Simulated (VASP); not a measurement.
# SnSO with PBEsol: from relaxation to properties, part 2 of 4

What structure does SnSO take at this level, and what are its properties? The cell is invented: it takes the structure of a Materials Project entry for SnSeS (space group 156 there), with some of its atoms replaced by other elements, volume scaled by an estimate. It may not be a known or stable phase.

VASP 6.6.1; PBEsol; plane waves and PAW (Sn_d, S, O); invented cell.

So far, gap on the k-mesh (eV): step 2 (rough relaxation of the start cell) 0.268. The relaxed cell has a = 3.426, c = 5.396 Å (conventional setting).

### Step 3. Relaxing cell and atoms (PBEsol)

Properties are meant for the cell that this level of theory prefers, so cell and atoms are relaxed first (ISIF = 3) until forces and stress are small; EDIFFG sets the threshold.

Input file INCAR:

```
SYSTEM = SnSO
PREC = Accurate
ENCUT = 520
EDIFF = 1E-06
NELM = 100
ISMEAR = 0
SIGMA = 0.05
LREAL = .FALSE.
ALGO = Normal
GGA = PS
NBANDS = 19
LORBIT = 11
LWAVE = .FALSE.
LCHARG = .FALSE.
IBRION = 2
NSW = 60
ISIF = 3
EDIFFG = -0.01
```

Input file POSCAR:

```
SnSO
1.0
    3.4256419680      0.0000000000      0.0000000000
   -1.7128209840      2.9666934724      0.0000000000
    0.0000000000      0.0000000000      5.3957427763
Sn S O
1 1 1
Direct
    0.3333333300      0.6666666700      0.9637410037
    0.6666666700      0.3333333300      0.2465845064
    0.0000000000      0.0000000000      0.7896754899
```

Input file KPOINTS:

```
Automatic mesh
0
Gamma
7 7 4
0 0 0
```

PAW data sets: Sn_d, S and O (PBE family, release 64).

Launch:

```
> mpirun -np 1 vasp_std
```

The log of the run:

```text
[banner, memory and clock lines left out]
running    1 mpi-ranks, on    1 nodes
 distrk:  each k-point on    1 cores,    1 groups
 distr:  one band on    1 cores,    1 groups

 POSCAR found type information on POSCAR SnS O
 POSCAR found :  3 types and       3 ions
 [... a notice as in an earlier step ...]

 LDA part: xc-table for (Slater+PW92), standard interpolation
 POSCAR, INCAR and KPOINTS ok, starting setup
 FFT: planning ... GRIDC
 FFT: planning ... GRID_SOFT
 FFT: planning ... GRID
 WAVECAR not read
 entering main loop
       N       E                     dE             d eps       ncg     rms          rms(c)
DAV:   1     0.228744700561E+03    0.22874E+03   -0.13239E+04  1070   0.182E+03
DAV:   2     0.832160464053E+01   -0.22042E+03   -0.21268E+03  1155   0.449E+02
DAV:   3    -0.171435408240E+02   -0.25465E+02   -0.24845E+02  1222   0.134E+02
DAV:   4    -0.179850857934E+02   -0.84154E+00   -0.83923E+00  1314   0.252E+01
DAV:   5    -0.180036674533E+02   -0.18582E-01   -0.18580E-01  1393   0.391E+00    0.102E+01
DAV:   6    -0.164583585205E+02    0.15453E+01   -0.87370E+00  1596   0.420E+01    0.563E+00
DAV:   7    -0.163026825562E+02    0.15568E+00   -0.13780E+00  1225   0.808E+00    0.377E+00
DAV:   8    -0.162855225237E+02    0.17160E-01   -0.26002E-01  1233   0.386E+00    0.111E+00
DAV:   9    -0.162816288866E+02    0.38936E-02   -0.41297E-02  1561   0.157E+00    0.447E-01
DAV:  10    -0.162818015022E+02   -0.17262E-03   -0.66395E-03  1217   0.655E-01    0.112E-01
DAV:  11    -0.162818445457E+02   -0.43043E-04   -0.34979E-04  1305   0.129E-01    0.538E-02
DAV:  12    -0.162818952589E+02   -0.50713E-04   -0.57422E-05  1151   0.514E-02    0.160E-02
DAV:  13    -0.162818954110E+02   -0.15214E-06   -0.36251E-06  1358   0.188E-02
   1 F= -.16281895E+02 E0= -.16281895E+02  d E =-.162819E+02
 curvature:   0.00 expect dE= 0.000E+00 dE for cont linesearch  0.000E+00
 trial: gam= 0.00000 g(F)=  0.942E-05 g(S)=  0.458E-05 ort = 0.000E+00 (trialstep = 0.100E+01)
 search vector abs. value=  0.140E-04
 bond charge predicted
       N       E                     dE             d eps       ncg     rms          rms(c)
DAV:   1    -0.162819112730E+02   -0.16014E-04   -0.18795E-03  1180   0.293E-01    0.245E-02
DAV:   2    -0.162819086946E+02    0.25785E-05   -0.94947E-05  1398   0.987E-02    0.121E-02
DAV:   3    -0.162819062529E+02    0.24417E-05   -0.52373E-06  1437   0.282E-02    0.614E-03
DAV:   4    -0.162819056171E+02    0.63585E-06   -0.12429E-06   623   0.143E-02
   2 F= -.16281906E+02 E0= -.16281905E+02  d E =-.102060E-04
 trial-energy change:   -0.000010  1 .order   -0.000009   -0.000014   -0.000005
 step:   1.5142(harm=  1.5142)  dis= 0.00075  next Energy=   -16.281906 (dE=-0.106E-04)
 reached required accuracy - stopping structural energy minimisation
```

Elapsed: 31 s, on 1 MPI rank of AMD EPYC 7R43, shared host; peak memory 0.16 GiB.

From OUTCAR (step 3):

```text
  LATTYP: Found a hexagonal cell.
 ALAT       =     3.4256419680
 C/A-ratio  =     1.5751041197

The static configuration has the point symmetry C_3v.

 Found     28 irreducible k-points:

   k-points           NKPTS =     28   k-points in BZ     NKDIM =     28   number of bands    NBANDS=     19

   dimension x,y,z NGX =    28 NGY =   28 NGZ =   40
   dimension x,y,z NGXF=    56 NGYF=   56 NGZF=   80

   ENCUT  =  520.0 eV  38.22 Ry    6.18 a.u.   6.37  6.37 10.03*2*pi/ulx,y,z

   NELECT =      26.0000    total number of electrons

 E-fermi :   5.1189

 k-point     1 :       0.0000    0.0000    0.0000
  band No.  band energies     occupation
    ...
      9       2.1322      2.00000
     10       2.1322      2.00000
     11       3.7838      2.00000
     12       4.9516      2.00000
     13       4.9516      2.00000
     14       5.2483      0.00025
     15       9.6298      0.00000
     16      11.8223      0.00000
     17      11.8223      0.00000
     18      15.1749      0.00000
    ...

 k-point     2 :       0.1429   -0.0000    0.0000
  band No.  band energies     occupation
    ...
      9       1.3373      2.00000
     10       1.9061      2.00000
     11       3.6920      2.00000
     12       3.9308      2.00000
     13       4.7853      2.00000
     14       6.1204      0.00000
     15      10.0098      0.00000
     16      11.6957      0.00000
     17      12.3074      0.00000
     18      14.4246      0.00000
    ...

  Total        0.0010465      0.0010465      0.0252485      0.0000000     -0.0000000      0.0000000
  in kB        0.0305760      0.0305760      0.7376988      0.0000000     -0.0000000      0.0000000
  external PRESSURE =       0.2662836 kB  Pullay stress =       0.0000000 kB

  energy-cutoff  :      520.00
  volume of cell :       54.84
      direct lattice vectors                 reciprocal lattice vectors
     3.425266372  0.000000000  0.000000000     0.291948097  0.168556284 -0.000000000
    -1.712633186  2.966368196  0.000000000     0.000000000  0.337112568 -0.000000000
     0.000000000  0.000000000  5.396944521     0.000000000 -0.000000000  0.185290028

 POSITION                                       TOTAL-FORCE (eV/Angst)
 -----------------------------------------------------------------------------------
     -0.00000      1.97758      5.20175        -0.000000     -0.000000     -0.001942
      1.71263      0.98879      1.33034         0.000000     -0.000000     -0.000892
      0.00000      0.00000      4.26180         0.000000      0.000000      0.002833
 -----------------------------------------------------------------------------------
    total drift:                               -0.000004      0.000013     -0.000797

  FREE ENERGIE OF THE ION-ELECTRON SYSTEM (eV)
  ---------------------------------------------------
  free  energy   TOTEN  =       -16.2819056171 eV

  energy  without entropy=      -16.2819052444  energy(sigma->0) =      -16.28190543

 total charge
# of ion       s       p       d       tot
------------------------------------------
    1        0.977   1.029  10.216  12.222
    2        1.361   2.363   0.000   3.724
    3        1.574   3.349   0.000   4.923
--------------------------------------------------
tot          3.911   6.741  10.216  20.869

[... 2 parts as in an earlier step ...]

[... 7 further parts left out ...]
```

Little changed from the start: no atom moved by 0.005 Å and no cell edge by 0.1 %.

This step gave:

```yaml
irreducible_k_points: 28
pressure: 0.02663 GPa
valence_top_at_k: 0, 0, 0.5
scf_cycles_over_all_ionic_steps: 17
gap_on_the_k_mesh: 0.2675 eV
least_direct_gap_on_the_k_mesh: 0.2967 eV
```

It ends with a largest force of 0.003 eV/Å and a pressure of 0.03 GPa.

### Step 4. Single point with fields (PBEsol)

A single point on the relaxed cell gives a clean self-consistent state, with density, ELF and potential written out.

INCAR: that of step 3 with these lines changed.

```diff
@@ -13,6 +13,5 @@
 LWAVE = .FALSE.
-LCHARG = .FALSE.
-IBRION = 2
-NSW = 60
-ISIF = 3
-EDIFFG = -0.01
+LCHARG = .TRUE.
+ISIF = 2
+LELF = .TRUE.
+LVHAR = .TRUE.
```

Input file POSCAR:

```
SnSO
1.0
    3.4252663716      0.0000000000      0.0000000000
   -1.7126331858      2.9663681962      0.0000000000
    0.0000000000      0.0000000000      5.3969445207
Sn S O
1 1 1
Direct
    0.3333333300      0.6666666700      0.9638322528
    0.6666666700      0.3333333300      0.2464994358
    0.0000000000      0.0000000000      0.7896693114
```

KPOINTS is that of step 3.

Launch:

```
> mpirun -np 1 vasp_std
```

The log of the run:

```text
[... set-up lines as in an earlier step ...]
 entering main loop
       N       E                     dE             d eps       ncg     rms          rms(c)
DAV:   1     0.228832659187E+03    0.22883E+03   -0.13444E+04  1073   0.183E+03
DAV:   2     0.855396446370E+01   -0.22028E+03   -0.21243E+03  1147   0.446E+02
DAV:   3    -0.171170499301E+02   -0.25671E+02   -0.25312E+02  1232   0.134E+02
DAV:   4    -0.179860810081E+02   -0.86903E+00   -0.86707E+00  1307   0.261E+01
DAV:   5    -0.180036231950E+02   -0.17542E-01   -0.17540E-01  1385   0.385E+00    0.102E+01
DAV:   6    -0.164578862293E+02    0.15457E+01   -0.87312E+00  1605   0.420E+01    0.563E+00
DAV:   7    -0.163024795304E+02    0.15541E+00   -0.13749E+00  1228   0.808E+00    0.377E+00
DAV:   8    -0.162856961953E+02    0.16783E-01   -0.26422E-01  1230   0.386E+00    0.113E+00
DAV:   9    -0.162816555739E+02    0.40406E-02   -0.42637E-02  1580   0.160E+00    0.454E-01
DAV:  10    -0.162818185984E+02   -0.16302E-03   -0.68570E-03  1208   0.666E-01    0.115E-01
DAV:  11    -0.162818607088E+02   -0.42110E-04   -0.36137E-04  1308   0.132E-01    0.552E-02
DAV:  12    -0.162819113695E+02   -0.50661E-04   -0.58453E-05  1166   0.519E-02    0.165E-02
DAV:  13    -0.162819113532E+02    0.16278E-07   -0.37479E-06  1353   0.190E-02
   1 F= -.16281911E+02 E0= -.16281911E+02  d E =-.371991E-06
```

Run time: 26 s. Hardware: 1 MPI rank; peak memory 0.16 GiB.

OUTCAR, selected parts (step 4):

```text
  LATTYP: Found a hexagonal cell.
 ALAT       =     3.4252663716
 C/A-ratio  =     1.5756276842

The static configuration has the point symmetry C_3v.

 Found     28 irreducible k-points:

   NELECT =      26.0000    total number of electrons

 E-fermi :   5.1184

 k-point     1 :       0.0000    0.0000    0.0000
  band No.  band energies     occupation
    ...
      9       2.1319      2.00000
     10       2.1319      2.00000
     11       3.7832      2.00000
     12       4.9510      2.00000
     13       4.9510      2.00000
     14       5.2477      0.00025
     15       9.6291      0.00000
     16      11.8219      0.00000
     17      11.8219      0.00000
     18      15.1734      0.00000
    ...

 k-point     2 :       0.1429    0.0000    0.0000
  band No.  band energies     occupation
    ...
      9       1.3369      2.00000
     10       1.9058      2.00000
     11       3.6914      2.00000
     12       3.9303      2.00000
     13       4.7847      2.00000
     14       6.1199      0.00000
     15      10.0092      0.00000
     16      11.6952      0.00000
     17      12.3070      0.00000
     18      14.4240      0.00000
    ...

  Total        0.0036179      0.0036179      0.0235737      0.0000000      0.0000000      0.0000000
  in kB        0.1057065      0.1057065      0.6887661      0.0000000      0.0000000      0.0000000
  external PRESSURE =       0.3000597 kB  Pullay stress =       0.0000000 kB

  energy-cutoff  :      520.00
  volume of cell :       54.84
      direct lattice vectors                 reciprocal lattice vectors
     3.425266372  0.000000000  0.000000000     0.291948097  0.168556284  0.000000000
    -1.712633186  2.966368196  0.000000000     0.000000000  0.337112568  0.000000000
     0.000000000  0.000000000  5.396944521     0.000000000  0.000000000  0.185290028

 POSITION                                       TOTAL-FORCE (eV/Angst)
 -----------------------------------------------------------------------------------
     -0.00000      1.97758      5.20175         0.000000     -0.000000     -0.002090
      1.71263      0.98879      1.33034         0.000000      0.000000     -0.000698
      0.00000      0.00000      4.26180        -0.000000      0.000000      0.002788
 -----------------------------------------------------------------------------------
    total drift:                               -0.000004      0.000013     -0.000876

  FREE ENERGIE OF THE ION-ELECTRON SYSTEM (eV)
  ---------------------------------------------------
  free  energy   TOTEN  =       -16.2819113532 eV

  energy  without entropy=      -16.2819109812  energy(sigma->0) =      -16.28191117

[... 5 parts as in an earlier step ...]

[... 7 further parts left out ...]
```

This step gave:

| Quantity | Value |
| --- | --- |
| SCF cycles | 13 |
| Fermi energy | 5.118 eV |
| pressure | 0.03001 GPa |

Valence electrons inside each PAW sphere by angular momentum. Sphere charges, by row:

| atom | s (e) | p (e) | d (e) | tot (e) |
| --- | --- | --- | --- | --- |
| Sn1 | 0.977 | 1.029 | 10.22 | 12.22 |
| S2 | 1.361 | 2.363 | 0 | 3.724 |
| O3 | 1.574 | 3.349 | 0 | 4.923 |

Valence density in the ac plane at fractional y = 0.000, with atoms of O within 0.2 Å of it. It is the smooth field of the valence electrons, not physical close to the nuclei.

Values in e/Å³, 22 rows by 14 columns, each cell a mean:
```
0.5 0.5 0.4 0.3 0.3 0.3 0.4 0.5 0.4 0.3 0.3 0.3 0.4 0.5
1.6 1.2 0.8 0.4 0.3 0.3 0.3 0.4 0.3 0.3 0.3 0.5 0.8 1.3
4.1 3.0 1.6 0.7 0.4 0.3 0.3 0.3 0.3 0.3 0.4 0.8 1.8 3.3
6.8 5.1 2.5 0.9 0.4 0.2 0.2 0.2 0.2 0.2 0.5 1.2 2.9 5.6
7.6 5.7 2.8 0.9 0.3 0.2 0.1 0.1 0.1 0.2 0.4 1.2 3.3 6.3
5.7 4.1 1.9 0.7 0.2 0.1 0.1 0.1 0.1 0.1 0.3 0.9 2.3 4.5
2.5 1.8 0.9 0.4 0.2 0.1 0.0 0.0 0.1 0.1 0.2 0.5 1.1 2.0
0.8 0.6 0.4 0.2 0.1 0.0 0.0 0.0 0.0 0.1 0.1 0.2 0.4 0.7
0.2 0.2 0.1 0.1 0.0 0.0 0.0 0.0 0.0 0.0 0.1 0.1 0.2 0.2
0.1 0.1 0.1 0.0 0.0 0.0 0.0 0.0 0.0 0.0 0.0 0.0 0.1 0.1
0.0 0.0 0.0 0.0 0.0 0.0 0.0 0.0 0.0 0.0 0.0 0.0 0.0 0.0
0.0 0.0 0.0 0.0 0.0 0.1 0.1 0.1 0.1 0.1 0.0 0.0 0.0 0.0
0.0 0.0 0.0 0.1 0.1 0.1 0.1 0.1 0.1 0.1 0.1 0.0 0.0 0.0
0.0 0.0 0.0 0.1 0.1 0.2 0.2 0.3 0.2 0.2 0.1 0.1 0.0 0.0
0.0 0.0 0.1 0.1 0.2 0.3 0.4 0.4 0.3 0.3 0.2 0.1 0.1 0.0
0.0 0.1 0.1 0.1 0.2 0.4 0.5 0.5 0.4 0.3 0.2 0.1 0.1 0.0
0.0 0.1 0.1 0.2 0.3 0.4 0.5 0.6 0.5 0.4 0.2 0.1 0.1 0.1
0.1 0.1 0.1 0.2 0.3 0.4 0.5 0.6 0.5 0.4 0.2 0.1 0.1 0.1
0.1 0.1 0.1 0.2 0.3 0.4 0.5 0.5 0.5 0.4 0.2 0.1 0.1 0.1
0.1 0.1 0.1 0.2 0.2 0.4 0.5 0.5 0.4 0.3 0.2 0.1 0.1 0.1
0.1 0.1 0.1 0.2 0.2 0.3 0.4 0.5 0.4 0.3 0.2 0.1 0.1 0.1
0.2 0.2 0.2 0.2 0.3 0.3 0.4 0.5 0.4 0.3 0.2 0.2 0.2 0.2
```
Columns run along a (3.4 Å), rows up along c (5.4 Å). Atoms in or near the plane, at fractional coordinates: O at (0.00, 0.79).

ELF in the ac plane at fractional y = 0.000, with atoms of O within 0.2 Å of it. It is the smooth field of the valence electrons, not physical close to the nuclei.

Ten even steps from '0' (0.01) to '9' (0.89), each cell a mean:
```
65321233321245
88632233222478
99852222223689
78874212124888
46885211125886
46885211136886
78985210136898
99974200025899
99863100014799
98752000002589
76520000000357
32100000000013
00000000000000
00000123210000
00002456531000
00014677753100
00025788874200
00136889875200
00136899986310
00136899986310
00136899986310
00136889875210
00125788764200
00024566653100
00013344432100
10012334322100
32111233321112
```
Columns run along a (3.4 Å), rows up along c (5.4 Å). Atoms in or near the plane, at fractional coordinates: O at (0.00, 0.79).

Electrostatic potential energy in the ac plane at fractional y = 0.000, with atoms of O within 0.2 Å of it. With pseudopotentials it is smooth inside the atoms' cores, unlike the true potential.

Ten even steps from '_' (-46 eV) to '@' (6 eV), each cell a mean:
```
@@@@%%%%%%##++++**##%%%%@@@@
%%%%%%%%%%##**++**##%%%%%%%%
--++##%%%%####**##%%%%%%##==
____++%%%%%%%%##%%%%%%%%==__
____--%%%%%%%%%%%%%%%%##::__
____--%%%%%%%%%%%%%%%%##::__
____==%%@@@@@@@@@@@@@@%%--__
..--##@@@@@@@@@@@@@@@@@@##--
##%%@@@@@@@@@@@@@@@@@@@@@@%%
@@@@@@@@@@@@@@@@@@@@@@@@@@@@
@@@@@@@@@@@@@@@@@@@@@@@@@@@@
@@@@@@@@@@@@@@@@@@@@@@@@@@@@
@@@@@@@@@@@@@@@@@@@@@@@@@@@@
@@@@@@@@@@@@@@@@@@@@@@@@@@@@
@@@@@@@@@@@@@@@@@@@@@@@@@@@@
@@@@@@@@@@@@@@@@@@@@@@@@@@@@
@@@@@@@@@@@@@@@@@@@@@@@@@@@@
@@@@@@@@@@@@%%%%%%@@@@@@@@@@
@@@@@@@@@@%%%%%%%%%%@@@@@@@@
@@@@@@@@@@%%%%%%%%%%@@@@@@@@
@@@@@@@@%%%%%%%%%%%%@@@@@@@@
@@@@@@@@%%%%%%%%%%%%@@@@@@@@
@@@@@@@@%%%%%%%%%%%%%%@@@@@@
@@@@@@@@%%%%%%%%%%%%%%@@@@@@
@@@@@@%%%%%%%%##%%%%%%@@@@@@
@@@@@@%%%%####**##%%%%%%@@@@
@@@@@@%%%%##**++**##%%%%@@@@
```
Columns run along a (3.4 Å; values clipped at the 3rd and 97th percentile), rows up along c (5.4 Å). Atoms in or near the plane, at fractional coordinates: O at (0.00, 0.79).

In this run the pressure is 0.03 GPa, small enough to go on.

(Continued in part 3 of 4.)

[Lines on the potential files, build, host, timing and source positions are cut from VASP's logs without a mark.]

[Logs are printed without paths, hosts, clocks, repeated set-up lines and the standing remarks that a program may print on its own settings, such as how far it seeks lower states.]

[Hosts, paths, dates, database ids (printed as entryN), source tags and the programs' standing remarks are cut or masked in the printed files.]

[A measured line is paired with the nearest computed mode of its activity, which favours agreement.]

[In band tables of VASP the shares of atoms and orbitals are scaled to a sum of 1 inside the atoms' spheres.]
